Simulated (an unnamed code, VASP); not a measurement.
**Ni (free-standing square Ni monolayer, spacing 2.356 A): VASP beside the unnamed code**

One calculation is typed for both programs; each brings its own data sets. How far apart do they land? The cell is taken from a series of runs on this material, whose earlier steps may have relaxed, scaled, displaced or heated it; both programs get it as it stands.

Program: the unnamed code. Level of theory: plane waves, with VASP 6.6.1 beside it; PBE. Results are calculated unless marked as measured.

## (1) The starting structure

The cell holds 1 atom: 1 Ni. Cell: a = 2.356 Å, b = 2.356 Å, c = 14.000 Å, α = 90.0°, β = 90.0°, γ = 90.0°. As first built, before any earlier steps moved the atoms or strained the cell (in the runner's words): model lattice. Vacuum lies along c.

## (2) the unnamed code: single point, PBE, pair 1

The unnamed code runs on its PAW soft_1 files.

With cell and atoms fixed, the geometry can't cause a difference; cores, projectors, grids and the points listed under the comparison can.

input.yaml

```yaml
crystal:
  lattice:
    - [2.356, 0.0, 0.0]
    - [0.0, 2.356, 0.0]
    - [0.0, 0.0, 14.0]
  atoms:
    - { symbol: Ni, position: [0.0, 0.0, 0.5], spin: 1.5 }
magnetization:
  spin_polarized: true
  initial_magnetization: 1.5
  spin_locking: { lock_magnetization: hard }
kpoints:
  mp_grid: { grid: [23, 23, 1] }
hamiltonian:
  xc: pbe
  pseudopotentials: { kind: paw, paw: { folder: soft_1 } }
scf:
  occupations: { method: fermi_dirac, width: 0.1 }
  max_iter: 120
  convergence: { dr2_threshold: 1.0e-08 }
  lower_state_search: "off"
basis:
  ecutwfc: 420.0
```

The run is started by

```sh
dft run input.yaml --threads 1 --pin off --max-ram 2560MiB --backend cpu --events-out ev --progress --plain --runs-dir out
```

Numbers of over 12 decimals in the logs are rounded to 6 here.

Output:

```text
Engine: dft, aarch64-unknown-linux-gnu
Pseudopotentials: kind: paw
Pseudopotential: Ni, paw, valence charge 18, recommended cutoff 420 eV (normal), soft_1/Ni.paw
Functional definition: PBE
  parameter kappa = 0.804
  parameter beta = 0.066725
  exchange = pbe_x(kappa = kappa, mu = beta*pi^2/3)
  correlation = pbe_c(beta = beta)
Crystal: 1 atoms, lattice volume = 77.710 Å³
Basis set: ecut = 420 eV, 1499 PW (Γ)
Bands: 14, of which v1, the nominal top of the filled ones, is band 9 counted from 1 (8 counted from 0)
Symmetry: 16 space group operations
Space group: P4/mmm (ITA 123), of the structure as read, at distance tolerance 4.3e-5 Å
Magnetic group: BNS 123.339 (UNI 999), of the structure as read, at distance tolerance 4.3e-5 Å
k-points: 78 of 529
Non-local potential: Ni, projectors of the file, l = 0: 3, l = 1: 2, l = 2: 3, l = 3: 1
PAW form: soft (Blöchl's): semilocal exchange-correlation on the pseudo side does not see the compensation charge
PAW one-centre angular grid: Ni, 590 points (default); XC on 64 Gauss nodes
Initial density: superposition of atomic densities (neutral atoms: chi_scale 0, normalization atom)
Starting moments: Σ|m| = 1.5 μB on 1 of 1 site
Initial wavefunctions: pseudopotential atomic-orbital guess
Functional: x = pbe(κ = 0.804, μ = 0.219515), c = pbe(β = 0.066725)
SCF iter   1: F=—  HF=-5838.221659 eV  |F-HF|=—  |Δ(HF+E_count)|=         —  Δρ=3.01e-2 (↑1.52e-2 ↓3.01e-2)  dr2=1.48e0  dr2_m=5.12e-2  M=1.500 μB ∫|m|=1.501 μB  β_m=0.30  ethr=3.10e-3  ⟨swp⟩=5.9  Hψ=12485  notcnv=0
preconditioner: auto → LDOS  [metal: Δε(μ)=0.001 eV  Ē_g=8.833 eV  σ=0.100 eV  W_gap=0.00  n_scr=8 (ndim 8)  ℏωp=13.3 eV  f_vac=0.702  D(μ)=2.94/eV (n_scr^D=10)]
spin=Collinear: LDOS preconditioning applied to the charge; magnetization (m = ρ↑ − ρ↓) channel mixes plain (no charge-response kernel on spin).
SCF iter   2: F=—  HF=-5838.029393 eV  |F-HF|=—  |Δ(HF+E_count)|=   1.92e-1  Δρ=1.65e-2 (↑8.14e-3 ↓1.65e-2)  dr2=5.55e-1  dr2_m=1.93e-2  M=1.500 μB ∫|m|=1.501 μB  β_m=0.50  ethr=3.10e-3  ⟨swp⟩=2.1  Hψ=4143  notcnv=0  defer=29
SCF iter   3: F=—  HF=-5837.918666 eV  |F-HF|=—  |Δ(HF+E_count)|=   1.11e-1  Δρ=6.53e-3 (↑4.53e-3 ↓6.53e-3)  dr2=9.82e-2  dr2_m=1.66e-3  M=1.500 μB ∫|m|=1.501 μB  β_m=0.55  ethr=3.09e-3  ⟨swp⟩=2.6  Hψ=3259  notcnv=0  defer=29
SCF iter   4: F=—  HF=-5837.909188 eV  |F-HF|=—  |Δ(HF+E_count)|=   9.48e-3  Δρ=2.17e-3 (↑1.37e-3 ↓2.17e-3)  dr2=2.59e-3  dr2_m=1.18e-3  M=1.500 μB ∫|m|=1.501 μB  β_m=0.77  ethr=5.46e-4  ⟨swp⟩=2.6  Hψ=3718  notcnv=0  defer=30
SCF iter   5: F=—  HF=-5837.917110 eV  |F-HF|=—  |Δ(HF+E_count)|=   7.92e-3  Δρ=8.46e-4 (↑4.38e-4 ↓8.46e-4)  dr2=1.70e-4  dr2_m=1.92e-4  M=1.500 μB ∫|m|=1.501 μB  β_m=0.89  ethr=1.44e-5  ⟨swp⟩=2.5  Hψ=4161  notcnv=0  defer=30
SCF iter   6: F=—  HF=-5837.917418 eV  |F-HF|=—  |Δ(HF+E_count)|=   3.08e-4  Δρ=6.15e-4 (↑3.20e-4 ↓6.15e-4)  dr2=3.89e-4  dr2_m=2.39e-5  M=1.500 μB ∫|m|=1.501 μB  β_m=0.88  ethr=9.44e-7  ⟨swp⟩=2.0  Hψ=4113  notcnv=0  defer=29
SCF iter   7: F=—  HF=-5837.917413 eV  |F-HF|=—  |Δ(HF+E_count)|=   5.72e-6  Δρ=1.56e-4 (↑3.42e-5 ↓1.56e-4)  dr2=1.05e-5  dr2_m=4.51e-6  M=1.500 μB ∫|m|=1.501 μB  β_m=0.94  ethr=9.44e-7  ⟨swp⟩=2.2  Hψ=3439  notcnv=0  defer=29
SCF iter   8: F=—  HF=-5837.917439 eV  |F-HF|=—  |Δ(HF+E_count)|=   2.69e-5  Δρ=5.54e-5 (↑1.52e-5 ↓5.54e-5)  dr2=1.91e-6  dr2_m=5.13e-7  M=1.500 μB ∫|m|=1.501 μB  β_m=0.97  ethr=5.86e-8  ⟨swp⟩=2.4  Hψ=3346  notcnv=0  defer=28
SCF iter   9: F=—  HF=-5837.917433 eV  |F-HF|=—  |Δ(HF+E_count)|=   6.65e-6  Δρ=2.34e-5 (↑5.73e-6 ↓2.34e-5)  dr2=2.43e-7  dr2_m=6.91e-8  M=1.500 μB ∫|m|=1.501 μB  β_m=0.98  ethr=1.06e-8  ⟨swp⟩=2.1  Hψ=3201  notcnv=0  defer=25
iter 10 met the thresholds in force, and the SCF goes on: an eigenvalue changes by 0.67 meV, over its tolerance of 0.16 meV (output.eigenvalues, Limitations)
SCF iter  10: F=-5837.917433 eV  HF=-5837.917433 eV  |F-HF|=9.08e-9  |Δ(HF+E_count)|=   9.63e-8  Δρ=3.38e-6 (↑2.09e-6 ↓3.38e-6)  dr2=9.19e-9  dr2_m=1.06e-9  M=1.500 μB ∫|m|=1.501 μB  β_m=0.99  ethr=5.56e-11  ⟨swp⟩=2.0  Hψ=7257  notcnv=0
iter 11 met the thresholds in force, and the SCF goes on: an eigenvalue changes by 0.25 meV, over its tolerance of 0.16 meV (output.eigenvalues, Limitations)
SCF iter  11: F=-5837.917433 eV  HF=-5837.917433 eV  |F-HF|=1.78e-10  |Δ(HF+E_count)|=  8.22e-10  Δρ=1.16e-6 (↑1.59e-7 ↓1.16e-6)  dr2=3.46e-10  dr2_m=1.98e-10  M=1.500 μB ∫|m|=1.501 μB  β_m=1.00  ethr=5.11e-11  ⟨swp⟩=1.1  Hψ=6246  notcnv=0
Mixer restart at iter 11: flushing history
SCF iter  12: F=-5837.917433 eV  HF=-5837.917433 eV  |F-HF|=1.19e-9  |Δ(HF+E_count)|=  2.33e-10  Δρ=1.14e-6 (↑6.14e-7 ↓1.14e-6)  dr2=1.24e-9  dr2_m=8.86e-11  M=1.500 μB ∫|m|=1.501 μB  ethr=1.92e-12  ⟨swp⟩=1.1  Hψ=6449  notcnv=0
SCF 1 converged in 12 iterations: F = -5837.917433 eV  dr2 = 1.24e-9
  greatest PAW one-centre occupation: 1.001 electrons in one spin orbital (limit 2), on the Ni atom at site 0 (counted from 0), in its partial waves of l = 1
SCF converged after 12 iterations
Stability checked in part: among states of this total moment the steps that led to this state did not find it unstable. No probe was made; neither looks for a lower state of another moment (fixed_total_moment; see scf.lower_state_search)
an eigenvalue changed by more than its tolerance at an iteration that met the thresholds in force, so the SCF went on 2 times, its first undamped step at iteration 11: the last check found none over its tolerance
Magnetization: 1.5000 μB (9.7500 up, 8.2500 down)
Absolute magnetization: 1.5006 μB (∫|ρ↑−ρ↓|, with the PAW one-centre terms)
Spin contamination: 0.0049 ħ² per cell (⟨S²⟩ above its minimum at these occupations)
Per-site moments (μB) at R_I (Å): [(1.305946, 0.971850)]
Free energy (F): -5837.917433 eV
Harris-Foulkes:  -5837.917433 eV  (|F-HF|=1.19e-9)
Internal energy: -5837.840158 eV  (E = F + TS)
E sigma→0 (E₀):  -5837.878795 eV
Entropy (-TS):   -0.077274 eV (-77.274 meV/atom)
Fermi energy:    -1.497681 (↑ -0.609097, ↓ -2.386265) eV
--- Per-component energies (eV) ---
  E_band       = -645.384273
  E_kinetic    = 334.025245
  E_local      = -13055.995679  (includes V_loc(G=0)·N_el)
  E_nonlocal   = -114.353988
  E_hartree    = 6467.018472
  E_xc         = -109.805735
  E_vxc        = -141.394153  (∫ρ·V_xc dr)
  E_paw        = -1658.273875  (= ΣΔE_a)
  E_vpaw       = -601.707404  (= ΣTr[D̂ρ^β])
  E_aug_tail   = 0.000896  (compensation charges beyond the density's cutoff)
  E_ewald      = 2299.544505
  E_smearing   = -0.077274  (= −TS)
  E_closure    = -0.000000  (closes the sum)
  Σ components = -5837.917433   (vs F -5837.917433, Δ=0.00e0)
```

Wall time 8.8 s (1 thread of Arm Neoverse V2, shared host); peak memory 0.37 GiB.

Reading the cycles: dr2 is the Hartree energy of the density residual (eV), the measure of convergence; HF is the Harris–Foulkes estimate of the energy, which meets the free energy F at convergence.

## (3) VASP: single point, PBE, pair 1

The same cell, functional, mesh and smearing now go to VASP, with its own data sets.

Lines of VASP's logs that name or quote its potential files are left out.

INCAR

```
SYSTEM = Ni
PREC = Accurate
ENCUT = 520
EDIFF = 1E-06
NELM = 200
ISMEAR = -1
SIGMA = 0.1
LREAL = .FALSE.
ALGO = Normal
GGA = PE
NBANDS = 12
ISPIN = 2
MAGMOM = 1.31
LASPH = .TRUE.
LMAXMIX = 4
LORBIT = 11
LWAVE = .FALSE.
LCHARG = .FALSE.
ISIF = 2
NUPDOWN = 1.5
GGA_COMPAT = .FALSE.
```

POSCAR

```
Ni
1.0
    2.3560000000      0.0000000000      0.0000000000
    0.0000000000      2.3560000000      0.0000000000
    0.0000000000      0.0000000000     14.0000000000
Ni
1
Direct
    0.0000000000      0.0000000000      0.5000000000
```

KPOINTS

```
Automatic mesh
0
Gamma
23 23 1
0 0 0
```

PAW data sets: Ni (PBE family, release 64).

The run is started by

```sh
mpirun -np 1 vasp_std
```

Output:

```text
[banner, memory and clock lines left out]
running    1 mpi-ranks, on    1 nodes
 distrk:  each k-point on    1 cores,    1 groups
 distr:  one band on    1 cores,    1 groups

 POSCAR found type information on POSCAR Ni
 POSCAR found :  1 types and       1 ions
 LDA part: xc-table for (Slater+PW92), standard interpolation
 POSCAR, INCAR and KPOINTS ok, starting setup
 FFT: planning ... GRIDC
 FFT: planning ... GRID_SOFT
 FFT: planning ... GRID
 WAVECAR not read
 entering main loop
       N       E                     dE             d eps       ncg     rms          rms(c)
DAV:   1     0.421140731396E+02    0.42114E+02   -0.37126E+03  3744   0.638E+02
DAV:   2    -0.311096046377E+01   -0.45225E+02   -0.42404E+02  4072   0.145E+02
DAV:   3    -0.442122535387E+01   -0.13103E+01   -0.13053E+01  4336   0.294E+01
DAV:   4    -0.443598618873E+01   -0.14761E-01   -0.14759E-01  4784   0.352E+00
DAV:   5    -0.443627724643E+01   -0.29106E-03   -0.29105E-03  4340   0.366E-01    0.853E+00
DAV:   6    -0.408044393798E+01    0.35583E+00   -0.17900E+01  4488   0.531E+01    0.843E+00
DAV:   7    -0.365941536681E+01    0.42103E+00   -0.20969E+00  4096   0.189E+01    0.239E+00
DAV:   8    -0.362789144343E+01    0.31524E-01   -0.19847E-01  3956   0.500E+00    0.122E+00
DAV:   9    -0.362907721986E+01   -0.11858E-02   -0.72613E-03  3832   0.735E-01    0.447E-01
DAV:  10    -0.364393372706E+01   -0.14857E-01   -0.14562E-02  3928   0.118E+00    0.110E-01
DAV:  11    -0.365500165599E+01   -0.11068E-01   -0.22991E-03  3968   0.294E-01    0.590E-02
DAV:  12    -0.366071148414E+01   -0.57098E-02   -0.70145E-04  3980   0.162E-01    0.344E-02
DAV:  13    -0.366125205596E+01   -0.54057E-03   -0.65590E-05  4012   0.492E-02    0.238E-02
DAV:  14    -0.366128757397E+01   -0.35518E-04   -0.24383E-05  3932   0.414E-02    0.141E-02
DAV:  15    -0.366130802583E+01   -0.20452E-04   -0.12725E-05  3824   0.291E-02    0.767E-03
DAV:  16    -0.366129874551E+01    0.92803E-05   -0.11710E-05  3852   0.196E-02    0.468E-03
DAV:  17    -0.366131984831E+01   -0.21103E-04   -0.15973E-06  4016   0.105E-02    0.434E-03
DAV:  18    -0.366132497275E+01   -0.51244E-05   -0.42908E-06  3952   0.109E-02    0.252E-03
DAV:  19    -0.366135490241E+01   -0.29930E-04   -0.17102E-06  3952   0.688E-03    0.148E-03
DAV:  20    -0.366137372275E+01   -0.18820E-04   -0.72543E-07  3972   0.399E-03    0.741E-04
DAV:  21    -0.366138895326E+01   -0.15231E-04   -0.55195E-07  3812   0.212E-03    0.478E-04
DAV:  22    -0.366139604973E+01   -0.70965E-05   -0.33134E-07  3848   0.162E-03    0.281E-04
DAV:  23    -0.366139739122E+01   -0.13415E-05   -0.19528E-08  3880   0.605E-04    0.167E-04
DAV:  24    -0.366139765427E+01   -0.26306E-06   -0.58200E-09  3712   0.340E-04
   1 F= -.36613977E+01 E0= -.36217912E+01  d E =-.792130E-01  mag=     1.5000
```

Hardware: 1 MPI rank of Intel Xeon Platinum 8259CL at 2.50GHz (Skylake/Cascade Lake), shared host.

(Part 1 of 2 ends here.)

[Lines on the potential files, build, host, timing and source positions are cut from VASP's logs without a mark.]

[Logs are printed without paths, hosts, clocks, repeated set-up lines and the standing remarks that a program may print on its own settings, such as how far it seeks lower states.]

[Hosts, paths, dates, database ids (printed as entryN), source tags and the programs' standing remarks are cut or masked in the printed files.]

[VASP runs that did not converge can be left out without a line of their own.]
